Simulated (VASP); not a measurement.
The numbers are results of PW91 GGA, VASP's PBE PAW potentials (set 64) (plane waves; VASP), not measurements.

A VASP calculation is set up with these files.

### KPOINTS
```
Regular mesh
0
Gamma
  7 7 4
```

**POSCAR**
```
ZrSe2
1.0
  1.9226623553  -3.3301491219   0.0000000000
  1.9226623553   3.3301491219   0.0000000000
  0.0000000000   0.0000000000   6.6450553079
Zr Se
1 2
Cart
  0.0000000000   0.0000000000   0.0000000000
  1.9226623553   1.1100519274   1.5954008895
  1.9226623553  -1.1100519274   5.0496544184
```

INCAR:
```
SYSTEM = ZrSe2
PREC = Accurate; ENCUT = 520; LREAL = .FALSE.
LASPH = .TRUE.
EDIFF = 1E-7; NELM = 100; ALGO = Normal
LMAXMIX = 4
ISMEAR = 0; SIGMA = 0.05
GGA = 91
IBRION = 2; NSW = 30; ISIF = 4
EDIFFG = -0.01
LWAVE = .FALSE.; LCHARG = .FALSE.
```

POTCAR, in this order: Zr_sv Se (PBE.64 set). Program: vasp_std.

The run wrote:

OSZICAR:
```
       N       E                     dE             d eps       ncg     rms          rms(c)
DAV:   1     0.173959709874E+03    0.17396E+03   -0.11384E+04   896   0.134E+03
DAV:   2    -0.110313981714E+02   -0.18499E+03   -0.18261E+03  1176   0.297E+02
DAV:   3    -0.212646423896E+02   -0.10233E+02   -0.10219E+02  1632   0.656E+01
DAV:   4    -0.214821783918E+02   -0.21754E+00   -0.21750E+00  1208   0.826E+00
DAV:   5    -0.214872933227E+02   -0.51149E-02   -0.51147E-02  1456   0.102E+00    0.125E+01
DAV:   6    -0.196867084687E+02    0.18006E+01   -0.89667E+00  1080   0.151E+01    0.501E+00
DAV:   7    -0.196328183619E+02    0.53890E-01   -0.51357E-01  1192   0.429E+00    0.243E+00
DAV:   8    -0.196278139407E+02    0.50044E-02   -0.98270E-02  1240   0.196E+00    0.502E-01
DAV:   9    -0.196296010352E+02   -0.17871E-02   -0.87649E-03  1272   0.717E-01    0.230E-01
DAV:  10    -0.196299203934E+02   -0.31936E-03   -0.10346E-03  1320   0.262E-01    0.732E-02
DAV:  11    -0.196299392639E+02   -0.18871E-04   -0.71210E-05  1096   0.530E-02    0.234E-02
DAV:  12    -0.196299570587E+02   -0.17795E-04   -0.44229E-05  1144   0.396E-02    0.931E-03
DAV:  13    -0.196299611121E+02   -0.40534E-05   -0.45302E-06  1208   0.130E-02    0.298E-03
DAV:  14    -0.196299615755E+02   -0.46335E-06   -0.88780E-07  1208   0.569E-03    0.860E-04
DAV:  15    -0.196299616233E+02   -0.47796E-07   -0.73494E-08   864   0.168E-03
   1 F= -.19629962E+02 E0= -.19629962E+02  d E =-.196300E+02
       N       E                     dE             d eps       ncg     rms          rms(c)
DAV:   1    -0.196379500835E+02   -0.79885E-02   -0.52777E-01   896   0.415E+00    0.405E-01
DAV:   2    -0.196382062563E+02   -0.25617E-03   -0.22983E-02   992   0.840E-01    0.163E-01
DAV:   3    -0.196380033996E+02    0.20286E-03   -0.66971E-04  1328   0.166E-01    0.984E-02
DAV:   4    -0.196379559531E+02    0.47446E-04   -0.37174E-04  1064   0.118E-01    0.180E-02
DAV:   5    -0.196379534552E+02    0.24979E-05   -0.29838E-05  1120   0.327E-02    0.941E-03
DAV:   6    -0.196379542835E+02   -0.82833E-06   -0.92695E-06  1120   0.167E-02    0.566E-03
DAV:   7    -0.196379545913E+02   -0.30782E-06   -0.15109E-06  1144   0.742E-03    0.116E-03
DAV:   8    -0.196379546285E+02   -0.37159E-07   -0.18033E-07   824   0.284E-03
   2 F= -.19637955E+02 E0= -.19637955E+02  d E =-.799301E-02
       N       E                     dE             d eps       ncg     rms          rms(c)
DAV:   1    -0.196435918898E+02   -0.56373E-02   -0.13759E+00   896   0.670E+00    0.670E-01
DAV:   2    -0.196442441880E+02   -0.65230E-03   -0.59859E-02   976   0.136E+00    0.271E-01
DAV:   3    -0.196437024127E+02    0.54178E-03   -0.17734E-03  1336   0.267E-01    0.165E-01
DAV:   4    -0.196435684855E+02    0.13393E-03   -0.10107E-03  1032   0.194E-01    0.295E-02
DAV:   5    -0.196435612984E+02    0.71871E-05   -0.79734E-05  1128   0.539E-02    0.152E-02
DAV:   6    -0.196435630483E+02   -0.17498E-05   -0.25880E-05  1096   0.279E-02    0.927E-03
DAV:   7    -0.196435636932E+02   -0.64491E-06   -0.41885E-06  1144   0.124E-02    0.186E-03
DAV:   8    -0.196435638481E+02   -0.15496E-06   -0.51949E-07  1040   0.475E-03    0.732E-04
DAV:   9    -0.196435638830E+02   -0.34922E-07   -0.44970E-08   640   0.137E-03
   3 F= -.19643564E+02 E0= -.19643564E+02  d E =-.136023E-01
       N       E                     dE             d eps       ncg     rms          rms(c)
DAV:   1    -0.196436183926E+02   -0.54544E-04   -0.16042E-02   896   0.721E-01    0.703E-02
DAV:   2    -0.196436243772E+02   -0.59847E-05   -0.68836E-04   992   0.146E-01    0.292E-02
DAV:   3    -0.196436185466E+02    0.58306E-05   -0.21759E-05  1296   0.292E-02    0.175E-02
DAV:   4    -0.196436177901E+02    0.75648E-06   -0.10790E-05  1016   0.201E-02    0.310E-03
DAV:   5    -0.196436177775E+02    0.12563E-07   -0.88367E-07  1144   0.561E-03
   4 F= -.19643618E+02 E0= -.19643618E+02  d E =-.136562E-01
       N       E                     dE             d eps       ncg     rms          rms(c)
DAV:   1    -0.196597230027E+02   -0.16105E-01   -0.76641E-01   896   0.673E+00    0.611E-01
DAV:   2    -0.196486933934E+02    0.11030E-01   -0.48114E-02  1040   0.135E+00    0.299E-01
DAV:   3    -0.196468005099E+02    0.18929E-02   -0.39925E-03  1192   0.422E-01    0.128E-01
DAV:   4    -0.196464003458E+02    0.40016E-03   -0.12048E-03  1256   0.240E-01    0.412E-02
DAV:   5    -0.196464131651E+02   -0.12819E-04   -0.19294E-04  1224   0.783E-02    0.187E-02
DAV:   6    -0.196464128646E+02    0.30049E-06   -0.23547E-05  1176   0.268E-02    0.955E-03
DAV:   7    -0.196464161530E+02   -0.32883E-05   -0.90969E-06  1096   0.180E-02    0.264E-03
DAV:   8    -0.196464167351E+02   -0.58213E-06   -0.63877E-07  1176   0.552E-03    0.149E-03
DAV:   9    -0.196464169357E+02   -0.20061E-06   -0.39640E-07   960   0.353E-03    0.342E-04
DAV:  10    -0.196464169446E+02   -0.88726E-08   -0.24745E-08   520   0.932E-04
   5 F= -.19646417E+02 E0= -.19646417E+02  d E =-.279917E-02
       N       E                     dE             d eps       ncg     rms          rms(c)
DAV:   1    -0.196545536853E+02   -0.81367E-02   -0.43030E-01   896   0.504E+00    0.457E-01
DAV:   2    -0.196483242123E+02    0.62295E-02   -0.27260E-02  1064   0.101E+00    0.224E-01
DAV:   3    -0.196472613779E+02    0.10628E-02   -0.22208E-03  1176   0.313E-01    0.961E-02
DAV:   4    -0.196470324184E+02    0.22896E-03   -0.68364E-04  1256   0.181E-01    0.312E-02
DAV:   5    -0.196470398531E+02   -0.74347E-05   -0.11071E-04  1232   0.596E-02    0.142E-02
DAV:   6    -0.196470395886E+02    0.26444E-06   -0.13643E-05  1160   0.203E-02    0.722E-03
DAV:   7    -0.196470414957E+02   -0.19071E-05   -0.53012E-06  1088   0.137E-02    0.201E-03
DAV:   8    -0.196470418355E+02   -0.33983E-06   -0.36708E-07  1176   0.419E-03    0.114E-03
DAV:   9    -0.196470419580E+02   -0.12249E-06   -0.23387E-07   856   0.271E-03    0.259E-04
DAV:  10    -0.196470419637E+02   -0.56682E-08   -0.15330E-08   496   0.774E-04
   6 F= -.19647042E+02 E0= -.19647042E+02  d E =-.342419E-02
```

File OUTCAR:
```
------------------------ aborting loop because EDIFF is reached ----------------------------------------
  FORCE on cell =-STRESS in cart. coord.  units (eV):
  Direction    XX          YY          ZZ          XY          YZ          ZX
  --------------------------------------------------------------------------------------
  Total        0.0180309      0.0180309      0.0180493      0.0000000      0.0000000     -0.0000000
  in kB        0.3394941      0.3394941      0.3398413      0.0000000      0.0000000     -0.0000000
  external PRESSURE =       0.3396098 kB  Pullay stress =       0.0000000 kB
  volume of cell :       85.09
      direct lattice vectors                 reciprocal lattice vectors
     1.902903080 -3.295925016  0.000000000     0.262756419 -0.151702480 -0.000000000
     1.902903080  3.295925016 -0.000000000     0.262756419  0.151702480  0.000000000
     0.000000000 -0.000000000  6.783773087     0.000000000  0.000000000  0.147410591
  FREE ENERGIE OF THE ION-ELECTRON SYSTEM (eV)
  ---------------------------------------------------
  free  energy   TOTEN  =       -19.6470419637 eV

  energy  without entropy=      -19.6470419637  energy(sigma->0) =      -19.64704196

 reached required accuracy - stopping structural energy minimisation
```
(Selected blocks of OUTCAR.)

### CONTCAR
```
ZrSe2
   1.00000000000000
     1.9029030804710556   -3.2959250159357074    0.0000000000000000
     1.9029030804710556    3.2959250159357074   -0.0000000000000000
     0.0000000000000000   -0.0000000000000000    6.7837730872535493
  Zr              Se
     1     2
Direct
     0.0000000000000000    0.0000000000000000    0.0000000000000000
     0.3333330000000032    0.6666669999999968    0.2329290559412399
     0.6666669999999968    0.3333330000000032    0.7670709440587602
```

OUTCAR:
```
 val. band max:        3.2482167730   @ k =   0.0000   0.0000   0.0000

 cond. band min:       3.7051349526   @ k =   0.4286   0.0000   0.5000


 Fermi energy:         3.4821692298

 k-point     1 :       0.0000    0.0000    0.0000
  band No.  band energies     occupation
      1     -46.1152      2.00000
      2     -24.2401      2.00000
      3     -24.1372      2.00000
      4     -24.1372      2.00000
      5      -9.6897      2.00000
      6      -8.7027      2.00000
      7      -1.0423      2.00000
      8       0.7321      2.00000
      9       0.7321      2.00000
     10       2.8196      2.00000
     11       3.2482      2.00000
     12       3.2482      2.00000
     13       4.3421      0.00000
     14       4.3421      0.00000
     15       4.7859      0.00000
     16       7.6198      0.00000

 k-point     2 :       0.1429    0.0000    0.0000
  band No.  band energies     occupation
      1     -46.1130      2.00000
      2     -24.2325      2.00000
      3     -24.1703      2.00000
      4     -24.1444      2.00000
      5      -9.5194      2.00000
      6      -8.7043      2.00000
      7      -0.7841      2.00000
      8       0.3990      2.00000
      9       0.8230      2.00000
     10       1.9440      2.00000
     11       2.6938      2.00000
     12       2.9438      2.00000
     13       4.3556      0.00000
     14       4.9384      0.00000
     15       5.1251      0.00000
     16       7.0581      0.00000

 k-point     3 :       0.2857   -0.0000    0.0000
  band No.  band energies     occupation
      1     -46.1081      2.00000
      2     -24.2446      2.00000
      3     -24.2143      2.00000
      4     -24.1604      2.00000
      5      -9.1176      2.00000
      6      -8.6949      2.00000
      7      -0.3206      2.00000
      8       0.1320      2.00000
      9       0.3775      2.00000
     10       0.9274      2.00000
     11       2.1929      2.00000
     12       2.4081      2.00000
     13       4.0446      0.00000
...
```

Without a dispersion term in the relaxation, distances and binding between the weakly bound layers, chains or molecules are unreliable, and so is what depends on them.

The compound is ZrSe2 in the 1T layered structure. This cell is one point of a volume scan, at 1.03 of the reference volume. Symmetry was kept, so distortions that lower it aren't found.
